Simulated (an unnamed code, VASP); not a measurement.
# Ta (Ta(110) film of 2 layers): VASP beside the unnamed code, part 2 of 2

Wanted: the spread between two codes on one cell, functional and k mesh. Of the first pair: The structure shown is the start of the unnamed-code relaxation below; VASP solves that cell, so the two are compared at the walk's first step.

VASP 6.6.1 and the unnamed code.

So far. Step 3 (VASP: single point, PBE, start cell, pair 1): The run ends at a pressure of -2.54 GPa, with forces up to 0.98 eV/Å. Step 6 (VASP: single point, PBE, relaxed cell, pair 2): The run ends at a pressure of 0.01 GPa, with forces up to 0.0053 eV/Å.

### Step 7. Comparison

What differs besides the data sets and the points named for the pairs above, as far as they apply: the data sets hold 26 valence electrons in the unnamed code (on its PAW soft_1 files) and 22 in VASP. Total energies have different zeros and are not compared.

The largest component of a force difference here is 5 meV/Å. Where the cell holds vacuum, a pressure given here is an average over it and none of the material.

### Step 8. The unnamed code: relaxation, PBE

The two programs are compared at the cell with which this relaxation starts, whose forces are those of its first step.

The structure compared here is the start of the unnamed-code relaxation; VASP solves that cell, so the two are compared at the walk's first step.

Input file input.yaml:

```yaml
crystal:
  lattice:
    - [1.624286572, 2.1908252721, 0.0]
    - [-1.624286572, 2.1908252721, 0.0]
    - [0.0, 0.0, 28.4810454576]
  atoms:
    - { symbol: Ta, position: [0.0, 0.0, 0.1933368416] }
    - { symbol: Ta, position: [0.5, 0.5, 0.275063099] }
  periodic: [true, true, false]
kpoints:
  mp_grid: { grid: [12, 12, 1] }
hamiltonian:
  xc: pbe
  pseudopotentials: { kind: paw, paw: { folder: soft_1 } }
scf:
  occupations: { method: methfessel_paxton, width: 0.2 }
output:
  forces: true
  stress: true
  eigenvalues: true
  write_density: true
  write_potential: true
  elf: true
  volumetric_format: npy
relax:
  adjacent_minimum: "off"
  f_tol: 0.001
  max_steps: 60
  cell: { stress_2d_tol: 0.002 }
```

Launch:

```
dft run input.yaml --threads 8 --pin off --max-ram 20480MiB --backend cpu --events-out ev --progress --plain --runs-dir out
```

Numbers of over 12 decimals in the logs are rounded to 6 here.

Output:

```text
[...]
Crystal: 2 atoms, lattice volume = 202.701 Å³
Basis set: ecut = 420 eV, 4001 PW (Γ), exchange–correlation on 40×40×384 points (8 copies of the dense FFT grid, shifted against one another)
Bands: 17, of which v1, the nominal top of the filled ones, is band 13 counted from 1 (12 counted from 0)
Symmetry: 8 space group operations
[...]
k-points: 43 of 144
[...]
k-point 42: bands = [... 9 lower, -8.6553, -7.9660, -5.3136, -4.3118, -2.4139, -1.4096, -1.3760, -0.8691]
--- Relaxed structure (5 steps of the walk, 5 accepted, 1 SCFs on fresh bases) ---
[...]
cell:  # Å, volume = 202.3864 Å³
    - [1.621429, 2.191277, 0]
    - [-1.621429, 2.191277, 0]
    - [0, 0, 28.4810454576]
  atoms:
    - { symbol: Ta, position: [0, 0, 0.193258] }
    - { symbol: Ta, position: [0.5, 0.5, 0.275142] }
[key lines of the parts left out:]
SCF converged after 7 iterations
Free energy (F): -19864.251957 eV
Fermi energy:    -4.695554 eV
P = ½ c Tr σ = -0.0001 N/m
```

It took 7.4 s on 8 threads of Arm Neoverse V2, shared host; peak memory 0.65 GiB.

### Step 9. VASP: single point, PBE, start cell, pair 3

The same cell, functional, mesh and smearing now go to VASP, with its own data sets.

Input file INCAR:

```
SYSTEM = Ta
PREC = Accurate
ENCUT = 400
EDIFF = 1E-06
NELM = 120
ISMEAR = 1
SIGMA = 0.2
LREAL = .FALSE.
ALGO = Normal
GGA = PE
NBANDS = 17
LASPH = .TRUE.
LORBIT = 11
LWAVE = .FALSE.
LCHARG = .FALSE.
ISIF = 2
LDIPOL = .TRUE.
IDIPOL = 3
DIPOL = 0.5 0.5 0.234
LVHAR = .TRUE.
GGA_COMPAT = .FALSE.
NELMDL = -8
KPAR = 2
```

Input file POSCAR:

```
Ta
1.0
    1.6242870000      2.1908250000      0.0000000000
   -1.6242870000      2.1908250000      0.0000000000
    0.0000000000      0.0000000000     28.4810450000
Ta
2
Direct
    0.0000000000      0.0000000000      0.1933368316
    0.5000000000      0.5000000000      0.2750631165
```

Input file KPOINTS:

```
Automatic mesh
0
Gamma
12 12 1
0 0 0
```

The projector-augmented-wave data sets are Ta_pv (PBE family, release 64).

Launch:

```
mpirun -np 2 vasp_std
```

Output:

```text
[... set-up lines as in an earlier step ...]
 entering main loop
       N       E                     dE             d eps       ncg     rms          rms(c)
DAV:   1     0.104210973003E+03    0.10421E+03   -0.10972E+04  1942   0.809E+02
DAV:   2    -0.179078121529E+02   -0.12212E+03   -0.12086E+03  2060   0.215E+02
DAV:   3    -0.230192032858E+02   -0.51114E+01   -0.49828E+01  1951   0.407E+01
DAV:   4    -0.230914939948E+02   -0.72291E-01   -0.72037E-01  1975   0.524E+00
[...]
DAV:  22    -0.214168149916E+02   -0.11801E-04   -0.63435E-07  1326   0.241E-03    0.581E-04
DAV:  23    -0.214168186880E+02   -0.36964E-05   -0.17964E-07  1247   0.198E-03    0.156E-04
DAV:  24    -0.214168194541E+02   -0.76615E-06   -0.15718E-08  1040   0.540E-04
   1 F= -.21416819E+02 E0= -.21418505E+02  d E =0.505716E-02
```

OUTCAR, selected parts (step 9):

```text
  Total       -0.0389698      0.0065335      0.0120398      0.0000000      0.0000000      0.0000000
  in kB       -0.3080223      0.0516413      0.0951644      0.0000000      0.0000000      0.0000000
  external PRESSURE =      -0.0537389 kB  Pullay stress =       0.0000000 kB

 POSITION                                       TOTAL-FORCE (eV/Angst)
 -----------------------------------------------------------------------------------
      0.00000      0.00000      5.50644         0.000000      0.000000     -0.014026
      0.00000      2.19082      7.83408         0.000000     -0.000000      0.014026
 -----------------------------------------------------------------------------------
    total drift:                                0.000000      0.000000      0.000184

  FREE ENERGIE OF THE ION-ELECTRON SYSTEM (eV)
  ---------------------------------------------------
  free  energy   TOTEN  =       -21.4168194541 eV

  energy  without entropy=      -21.4218766163  energy(sigma->0) =      -21.41850517

[... 3 further parts left out ...]
[key lines of the parts left out:]
E-fermi :  -2.7424
```

The run ends at a pressure of -0.01 GPa, with forces up to 0.014 eV/Å.

### Step 10. Differences

What differs besides the data sets and the points named for the pairs above, as far as they apply: the data sets hold 26 valence electrons in the unnamed code (on its PAW soft_1 files) and 22 in VASP. Total energies have different zeros and are not compared.

Where the cell holds vacuum, a pressure given here is an average over it and none of the material.

### Step 11. Outcome

| Quantity | Value |
| --- | --- |
| r.m.s. force difference (single point, PBE, start cell, pair 1) | 0.44 % of the r.m.s. force |
| r.m.s. force difference (single point, PBE, relaxed cell, pair 2) | 2.9 meV/Å |
| r.m.s. force difference (single point, PBE, start cell, pair 3) | 1.1 meV/Å |

The r.m.s. force difference is 2.9 meV/Å (single point, PBE, relaxed cell, pair 2), within the 12 meV/Å picked in this series as the mark of a large difference. The data sets hold unlike numbers of valence electrons (26 in the unnamed code and 22 in VASP), so part of the differences may come from the potentials. 3 further pairs of this series are not shown here. How closely two codes agree says nothing of how well the functional describes the real material.

[Lines on the potential files, build, host, timing and source positions are cut from VASP's logs without a mark.]

[Logs are printed without paths, hosts, clocks, repeated set-up lines and the standing remarks that a program may print on its own settings, such as how far it seeks lower states.]

[Hosts, paths, dates, database ids (printed as entryN), source tags and the programs' standing remarks are cut or masked in the printed files.]

[VASP runs that did not converge can be left out without a line of their own.]
